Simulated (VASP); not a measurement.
# NdAs3Pb2 (P6/mmm) in VASP: notebook, part 2 of 2

VASP 6.6.1. Earlier steps stand in the parts before.

## (3) Relaxation of cell and atoms, PBE

This run uses another cell than the first one, of 27.65 Å³/atom.

Input file INCAR:

```
SYSTEM = NdAs3Pb2
PREC = Accurate
ENCUT = 500
EDIFF = 1E-7
ISMEAR = 0
SIGMA = 0.1
LREAL = .False.
LASPH = .True.
NELM = 200
ALGO = Normal
ISIF = 3
LWAVE = .False.
LCHARG = .False.
GGA = PE
IBRION = 2
NSW = 90
EDIFFG = -0.04
GGA_COMPAT = .False.
NELMIN = 4
LMAXMIX = 6
```

Input file KPOINTS:

```
regular mesh
0
Gamma
  6 6 2
  0 0 0
```

Input file POSCAR:

```
NdAs3Pb2
1.0
    4.9346125600      0.0000000000      0.0000000000
   -2.4673062800      4.2734998400      0.0000000000
    0.0000000000      0.0000000000      7.8665180800
Nd As Pb
1 3 2
Direct
    0.0000000000      0.0000000000      0.0000000000
    0.3333333300      0.6666666700      0.0000000000
    0.6666666700      0.3333333300      0.0000000000
    0.0000000000      0.0000000000      0.5000000000
    0.3333333300      0.6666666700      0.5000000000
    0.6666666700      0.3333333300      0.5000000000
```

Potentials or basis: VASP PAW PBE potentials, release 64 (Nd_3, As, Pb_d), 4f in core.

Started as:

```
> cat potpaw_PBE.64/Nd_3/POTCAR potpaw_PBE.64/As/POTCAR potpaw_PBE.64/Pb_d/POTCAR > POTCAR
> mpirun -np 1 vasp_std > vasp.out
```

OUTCAR:

```text
SYSTEM = NdAs3Pb2
   PREC = Accurate
   ENCUT = 500
   EDIFF = 1E-7
   ISMEAR = 0
   LREAL = .False.
   LASPH = .True.
   NELM = 200
   ISIF = 3
   GGA = PE
   IBRION = 2
   NSW = 90
   EDIFFG = -0.04
   NELMIN = 4

 ion  position               nearest neighbor table
   1  0.000  0.000  0.000-   2 2.85   3 2.85   3 2.85   2 2.85   3 2.85   2 2.85
   2  0.333  0.667  0.000-   1 2.85   3 2.85   3 2.85   1 2.85   1 2.85   3 2.85
   3  0.667  0.333  0.000-   2 2.85   1 2.85   2 2.85   1 2.85   1 2.85   2 2.85
   4  0.000  0.000  0.500-   5 2.85   6 2.85   6 2.85   5 2.85   6 2.85   5 2.85
   5  0.333  0.667  0.500-   4 2.85   6 2.85   6 2.85   4 2.85   4 2.85   6 2.85
   6  0.667  0.333  0.500-   5 2.85   4 2.85   5 2.85   4 2.85   4 2.85   5 2.85

  LATTYP: Found a hexagonal cell.
 ALAT       =     4.9346125600
 C/A-ratio  =     1.5941511080

  Lattice vectors:

 A1 = (   4.9346125600,   0.0000000000,   0.0000000000)
 A2 = (  -2.4673062800,   4.2734998400,   0.0000000000)
 A3 = (   0.0000000000,   0.0000000000,   7.8665180800)

Analysis of symmetry for initial positions (statically):
=====================================================================
 Subroutine PRICEL returns:
 Original cell was already a primitive cell.

 Routine SETGRP: Setting up the symmetry group for a
 hexagonal supercell.

 Subroutine GETGRP returns: Found 24 space group operations
 (whereof 24 operations were pure point group operations)
 out of a pool of 24 trial point group operations.

The static configuration has the point symmetry D_6h.

Analysis of symmetry for dynamics (positions and initial velocities):
=====================================================================
 Subroutine PRICEL returns:
 Original cell was already a primitive cell.

 Routine SETGRP: Setting up the symmetry group for a
 hexagonal supercell.

 Subroutine GETGRP returns: Found 24 space group operations
 (whereof 24 operations were pure point group operations)
 out of a pool of 24 trial point group operations.

The dynamic configuration has the point symmetry D_6h.

 Subroutine INISYM returns: Found 24 space group operations
 (whereof 24 operations are pure point group operations),
 and found     1 'primitive' translations

----------------------------------------------------------------------------------------

                                     Primitive cell

  volume of cell :     165.8897

  direct lattice vectors                    reciprocal lattice vectors
     4.934612560  0.000000000  0.000000000     0.202650155  0.117000121  0.000000000
    -2.467306280  4.273499840  0.000000000     0.000000000  0.234000243  0.000000000
     0.000000000  0.000000000  7.866518080     0.000000000  0.000000000  0.127121045

  length of vectors
     4.934612560  4.934612565  7.866518080     0.234000243  0.234000243  0.127121045

  position of ions in fractional coordinates (direct lattice)
     0.000000000  0.000000000  0.000000000
     0.333333330  0.666666670  0.000000000
     0.666666670  0.333333330  0.000000000
     0.000000000  0.000000000  0.500000000
     0.333333330  0.666666670  0.500000000
     0.666666670  0.333333330  0.500000000

  ion indices of the primitive-cell ions
   primitive index   ion index
                 1           1
                 2           2
[... 25 lines left out ...]

 Subroutine IBZKPT returns following result:
 ===========================================

 Found     14 irreducible k-points:

 Following reciprocal coordinates:
            Coordinates               Weight
  0.000000  0.000000  0.000000      1.000000
  0.166667  0.000000  0.000000      6.000000
  0.333333  0.000000  0.000000      6.000000
  0.500000  0.000000  0.000000      3.000000
  0.166667  0.166667  0.000000      6.000000
  0.333333  0.166667  0.000000     12.000000
  0.333333  0.333333  0.000000      2.000000
  0.000000  0.000000  0.500000      1.000000
  0.166667  0.000000  0.500000      6.000000
  0.333333  0.000000  0.500000      6.000000
  0.500000  0.000000  0.500000      3.000000
  0.166667  0.166667  0.500000      6.000000
  0.333333  0.166667  0.500000     12.000000
  0.333333  0.333333  0.500000      2.000000
   k-points           NKPTS =     14   k-points in BZ     NKDIM =     14   number of bands    NBANDS=     32
   number of dos      NEDOS =    301   number of ions     NIONS =      6
   total plane-waves  NPLWV =  77760
   dimension x,y,z NGX =    36 NGY =   36 NGZ =   60
   dimension x,y,z NGXF=    72 NGYF=   72 NGZF=  120
   ions per type =               1   3   2
   NGX,Y,Z   is equivalent  to a cutoff of  12.13, 12.13, 12.68 a.u.
   NGXF,Y,Z  is equivalent  to a cutoff of  24.26, 24.26, 25.36 a.u.
 SYSTEM =  NdAs3Pb2
   PREC   = accura    normal or accurate (medium, high low for compatibility)
   ISTART =      0    job   : 0-new  1-cont  2-samecut
   ICHARG =      2    charge: 1-file 2-atom 10-const
   ISPIN  =      1    spin polarized calculation?
   LNONCOLLINEAR =      F non collinear calculations
   LSORBIT =      F    spin-orbit coupling
   LASPH  =      T    aspherical Exc in radial PAW
   ENCUT  =  500.0 eV  36.75 Ry    6.06 a.u.   9.00  9.00 14.34*2*pi/ulx,y,z
   NELM   =    200;   NELMIN=  4; NELMDL= -5     # of ELM steps
   EDIFF  = 0.1E-06   stopping-criterion for ELM
   LREAL  =      F    real-space projection
   EDIFFG = -.4E-01   stopping-criterion for IOM
   NSW    =     90    number of steps for IOM
   IBRION =      2    ionic relax: 0-MD 1-quasi-New 2-CG
   NFREE  =      1    steps in history (QN), initial steepest desc. (CG)
   ISIF   =      3    stress and relaxation
   ISYM   =      2    0-nonsym 1-usesym 2-fastsym
   POTIM  = 0.5000    time-step for ionic-motion
   TEBEG  =    0.0;   TEEND  =   0.0 temperature during run
   PSTRESS=    0.0 pullay stress
   NELECT =      54.0000    total number of electrons
   NUPDOWN=      -1.0000    fix difference up-down
   EMIN   =  10.00;   EMAX   =-10.00  energy-range for DOS
   EFERMI =   0.00;   METHOD = LEGACY
   ISMEAR =     0;   SIGMA  =   0.10  broadening in eV -4-tet -1-fermi 0-gaus
   EFERMI_NEDOS =   21; number of points for ismear=-14 and -15
   IALGO  =     38    algorithm
   IMIX   =      4    mixing-type and parameters
     AMIX     =   0.40;   BMIX     =  1.00
     AMIX_MAG =   1.60;   BMIX_MAG =  1.00
  volume/ion in A,a.u.               =      27.65       186.58
  Fermi-wavevector in a.u.,A,eV,Ry     =   1.126159  2.128132 17.255368  1.268234
  Thomas-Fermi vector in A             =   2.262839
   LORBIT       =      0    0 simple, 1 ext, 2 COOP (PROOUT), +10 PAW based schemes
   GGA     = PE    functional components
   LHFCALC =     F    Hartree Fock is set to
   AEXX    =    0.0000 exact exchange contribution
   IVDW    =     0    specifies the selected vdW correction
   LEPSILON=     F    determine dielectric tensor
   LRPA    =     F    only Hartree local field effects (RPA)
 conjugate gradient relaxation of ions
 non-spin polarized calculation
 Gauss-broadening in eV      SIGMA  =   0.10
  energy-cutoff  :      500.00
  volume of cell :      165.89
 maximum number of plane-waves:      4239
 NGX is ok and might be reduce to    36
   NGX = 17   NGY = 17   NGZ = 29

--------------------------------------- Ionic step        1  -------------------------------------------

 number of electron      54.0000004 magnetization

 Free energy of the ion-electron system (eV)
  ---------------------------------------------------
  ext. energy  EPLUGINS =         0.00000000
  ---------------------------------------------------
  free energy    TOTEN  =       -23.59127569 eV

  energy without entropy =      -23.57472787  energy(sigma->0) =      -23.58300178

------------------------ aborting loop because EDIFF is reached ----------------------------------------

  FORCE on cell =-STRESS in cart. coord.  units (eV):
  Direction    XX          YY          ZZ          XY          YZ          ZX
  --------------------------------------------------------------------------------------
  -------------------------------------------------------------------------------------
  Total       23.6794378     23.6794379     -5.7487201      0.0000000      0.0000000     -0.0000000
  in kB      228.6981614    228.6981619    -55.5216609      0.0000000      0.0000000     -0.0000000
  external PRESSURE =     133.9582208 kB  Pullay stress =       0.0000000 kB
[... 1098 lines left out ...]
     31       7.6688      0.00000
     32       8.5751      0.00000

[... ionic steps 4 to 9 ...]

--------------------------------------- Ionic step       10  -------------------------------------------

 number of electron      54.0000002 magnetization

------------------------ aborting loop because EDIFF is reached ----------------------------------------
[... 75 lines left out ...]
--------------------------------------- Ionic step       12  -------------------------------------------

 number of electron      54.0000015 magnetization

 Free energy of the ion-electron system (eV)
  ---------------------------------------------------
  ext. energy  EPLUGINS =         0.00000000
  ---------------------------------------------------
  free energy    TOTEN  =       -26.80267105 eV

  energy without entropy =      -26.78682524  energy(sigma->0) =      -26.79474815

 E-fermi :   5.2186     XC(G=0):  -9.9041

 val. band max:        5.2147001111   @ k =   0.3333   0.0000   0.5000
 cond. band min:       5.2804576873   @ k =   0.3333   0.1667   0.5000
 fundamental gap:      0.0657575762
 Fermi energy:         5.2185868551
[... 521 lines left out ...]
  FREE ENERGIE OF THE ION-ELECTRON SYSTEM (eV)
  ---------------------------------------------------
  free  energy   TOTEN  =       -26.8026710478 eV

  energy  without entropy=      -26.7868252450  energy(sigma->0) =      -26.79474815

 reached required accuracy - stopping structural energy minimisation
```

It took 16 min on 1 thread of Intel Xeon Platinum 8259CL at 2.50GHz (Skylake/Cascade Lake), shared host; peak memory 0.32 GiB.

Results:

```yaml
Free_energy: -26.8027 eV
Relaxed_volume: 27.18 Å³/atom
Relaxed_cell: a = 5.522 Å, b = 5.522 Å, c = 6.175 Å, α = 90.00°, β = 90.00°, γ = 120.00°
Space_group_after_relaxing_to_0.1_Å: P6/mmm (No. 191)
Energy_gained_by_relaxing: 535.2 meV/atom
Ionic_steps: 12
Pressure_after_relaxing: 0.1 GPa
Band_gap_on_the_k_mesh: zero (bands 27 and 28 overlap by 0.80 eV)
```

The path:
| step | energy change (eV) | largest force (eV/Å) | pressure (GPa) | volume (Å³) |
| --- | --- | --- | --- | --- |
| 1 | 0.0000 | 0.0000 | 13.40 | 165.89 |
| 2 | -1.1329 | 0.0000 | -7.90 | 224.21 |
| 3 | -1.9902 | 0.0000 | -3.01 | 195.84 |
| 4 | -2.5393 | 0.0000 | -2.86 | 184.53 |
| 5 | -2.6669 | 0.0000 | 6.55 | 149.55 |
| 6 | -3.0357 | 0.0000 | -1.71 | 172.39 |
| 7 | -3.1764 | 0.0000 | 1.84 | 158.15 |
| 8 | -3.2022 | 0.0000 | 0.25 | 163.23 |
| 9 | -3.2052 | 0.0000 | 0.54 | 162.20 |
| 10 | -3.2053 | 0.0000 | 0.73 | 161.51 |
| 11 | -3.2090 | 0.0000 | -0.29 | 164.00 |
| 12 | -3.2114 | 0.0000 | 0.09 | 163.05 |

Final structure:
```
Nd As Pb
1.0
     5.52187    0.00000    0.00000
    -2.76094    4.78208    0.00000
     0.00000    0.00000    6.17475
Nd As Pb
1 3 2
Direct
  0.00000 0.00000 0.00000
  0.33333 0.66667 0.00000
  0.66667 0.33333 0.00000
  0.00000 0.00000 0.50000
  0.33333 0.66667 0.50000
  0.66667 0.33333 0.50000
```

Caveat: the k points lie up to 0.51 Å⁻¹ apart in the final cell, too coarse for converged energies and pressures of a metal; the electronic state changed during the relaxation; a cell axis changed by over 15 % at a fixed basis, so the end point is rough; spin-orbit coupling is left out, which moves the levels of the heavy elements; the 4f electrons are frozen in the core, so they carry no moment and show no levels. Spin polarisation is off, so any magnetic state and its effect on volume and gap are missing.

## (4) Single point, PBE

This run uses another cell than the first one, of 26.90 Å³/atom.

Input file INCAR:

```
PREC = Accurate
ENCUT = 500
EDIFF = 1E-6
ISMEAR = 0
SIGMA = 0.1
LREAL = F
LASPH = T
NELM = 200
ALGO = Normal
ISIF = 2
LWAVE = F
LCHARG = F
GGA = PE
NBANDS = 36
GGA_COMPAT = F
LMAXMIX = 6
```

Input file KPOINTS:

```
regular mesh
0
Gamma
  12 12 6
```

Input file POSCAR:

```
NdAs3Pb2
1.0
    5.5233506623      0.0000000000      0.0000000000
   -2.7616753311      4.7833619875      0.0000000000
    0.0000000000      0.0000000000      6.1085729744
Nd As Pb
1 3 2
Direct
    0.0000000000      0.0000000000      0.0000000000
    0.3333333333      0.6666666667      0.0000000000
    0.6666666667      0.3333333333      0.0000000000
    0.0000000000      0.0000000000      0.5000000000
    0.3333333333      0.6666666667      0.5000000000
    0.6666666667      0.3333333333      0.5000000000
```

Potentials or basis: VASP PAW PBE potentials, release 64 (Nd_3, As, Pb_d), 4f in core.

Started as:

```
> cat potpaw_PBE.64/Nd_3/POTCAR potpaw_PBE.64/As/POTCAR potpaw_PBE.64/Pb_d/POTCAR > POTCAR
> mpirun -np 1 vasp_std > vasp.out
```

OUTCAR:

```text
PREC = Accurate
   ENCUT = 500
   EDIFF = 1E-6
   ISMEAR = 0
   LREAL = F
   LASPH = T
   NELM = 200
   ISIF = 2
   GGA = PE

 ion  position               nearest neighbor table
   1  0.000  0.000  0.000-   4 3.05   4 3.05   2 3.19   3 3.19   2 3.19   3 3.19   3 3.19   2 3.19

   2  0.333  0.667  0.000-   5 3.05   5 3.05   1 3.19   1 3.19   1 3.19
   3  0.667  0.333  0.000-   6 3.05   6 3.05   1 3.19   1 3.19   1 3.19
   4  0.000  0.000  0.500-   1 3.05   1 3.05   6 3.19   5 3.19   5 3.19   6 3.19   6 3.19   5 3.19

   5  0.333  0.667  0.500-   2 3.05   2 3.05   6 3.19   4 3.19   6 3.19   4 3.19   4 3.19   6 3.19

   6  0.667  0.333  0.500-   3 3.05   3 3.05   5 3.19   4 3.19   5 3.19   4 3.19   4 3.19   5 3.19

  LATTYP: Found a hexagonal cell.
 ALAT       =     5.5233506623
 C/A-ratio  =     1.1059542202

  Lattice vectors:

 A1 = (   5.5233506623,   0.0000000000,   0.0000000000)
 A2 = (  -2.7616753311,   4.7833619875,   0.0000000000)
 A3 = (   0.0000000000,   0.0000000000,   6.1085729744)

Analysis of symmetry for initial positions (statically):
=====================================================================
 Subroutine PRICEL returns:
[... 184 lines left out ...]
 Fermi energy:         5.2075651643

 k-point     1 :       0.0000    0.0000    0.0000
  band No.  band energies     occupation
      1     -32.7910      2.00000
      2     -13.9416      2.00000
      3     -13.9090      2.00000
      4     -13.9090      2.00000
      5     -11.8605      2.00000
      6     -11.8227      2.00000
[... 925 lines left out ...]
     35       9.2546      0.00000
     36       9.5398      0.00000

 [... further k-points ...]

------------------------ aborting loop because EDIFF is reached ----------------------------------------

  FORCE on cell =-STRESS in cart. coord.  units (eV):
  Direction    XX          YY          ZZ          XY          YZ          ZX
  --------------------------------------------------------------------------------------
  -------------------------------------------------------------------------------------
  Total        0.1252244      0.1252244      0.1234936      0.0000000     -0.0000000      0.0000000
  in kB        1.2431507      1.2431507      1.2259683      0.0000000     -0.0000000      0.0000000
  external PRESSURE =       1.2374232 kB  Pullay stress =       0.0000000 kB

 VOLUME and BASIS-vectors are now :
 -----------------------------------------------------------------------------
  energy-cutoff  :      500.00
  volume of cell :      161.39
      direct lattice vectors                 reciprocal lattice vectors
     5.523350662  0.000000000  0.000000000     0.181049522  0.104528991  0.000000000
    -2.761675331  4.783361988  0.000000000     0.000000000  0.209057981  0.000000000
     0.000000000  0.000000000  6.108572974     0.000000000  0.000000000  0.163704355

 POSITION                                       TOTAL-FORCE (eV/Angst)
 -----------------------------------------------------------------------------------
      0.00000      0.00000      0.00000         0.000000      0.000000      0.000000
     -0.00000      3.18891      0.00000         0.000000      0.000000     -0.000000
      2.76168      1.59445      0.00000         0.000000     -0.000000      0.000000
      0.00000      0.00000      3.05429         0.000000      0.000000      0.000000
     -0.00000      3.18891      3.05429        -0.000000     -0.000000      0.000000
      2.76168      1.59445      3.05429         0.000000      0.000000      0.000000
 -----------------------------------------------------------------------------------
    total drift:                               -0.000000      0.000000      0.000000

  FREE ENERGIE OF THE ION-ELECTRON SYSTEM (eV)
  ---------------------------------------------------
  free  energy   TOTEN  =       -27.4195989608 eV

  energy  without entropy=      -27.4058638507  energy(sigma->0) =      -27.41273141
```

Wall time 6.5 min (1 thread of Intel Xeon Platinum 8259CL at 2.50GHz (Skylake/Cascade Lake), shared host); peak memory 0.53 GiB.

What came out:

* Free energy: -27.4196 eV
* Pressure: 0.1 GPa
* Band gap on the k mesh: zero (bands 27 and 28 overlap by 1.35 eV)

Caveat: spin-orbit coupling is left out, which moves the levels of the heavy elements; the 4f electrons are frozen in the core, so they carry no moment and show no levels. Spin polarisation is off, so any magnetic state and its effect on volume and gap are missing.

## (5) Overview

| task | cell | k mesh | gap on the mesh (eV) | pressure (GPa) | relaxed volume (Å³/atom) |
| --- | --- | --- | --- | --- | --- |
| relaxation of cell and atoms | relaxed from a = 5.515, b = 5.515, c = 6.184 Å, angles 90.0, 90.0, 120.0°, 6 atoms | 6 × 6 × 4 | none | 0.1 | 26.90 |
| relaxation of cell and atoms | relaxed from a = 4.935, b = 4.935, c = 7.867 Å, angles 90.0, 90.0, 120.0°, 6 atoms | 6 × 6 × 2 | none | 0.1 | 27.18 |
| single point | a = 5.523, b = 5.523, c = 6.109 Å, angles 90.0, 90.0, 120.0°, 6 atoms | 12 × 12 × 6 | none | 0.1 | - |

Alike in all rows: level PBE; potentials or basis VASP PAW PBE potentials, release 64 (Nd_3, As, Pb_d), 4f in core; no spin polarisation; cutoff (eV) 500; smearing gaussian 0.1 eV.

Caveats: some runs use coarse meshes; spin-orbit coupling is left out, which moves the levels of the heavy elements; the 4f electrons are frozen in the core, so they carry no moment and show no levels; the electronic state changed during the relaxation (at least some runs); a cell axis changed by over 15 % at a fixed basis, so the end point is rough (at least some runs).

Absolute energies hang on the potentials; compare differences alone.
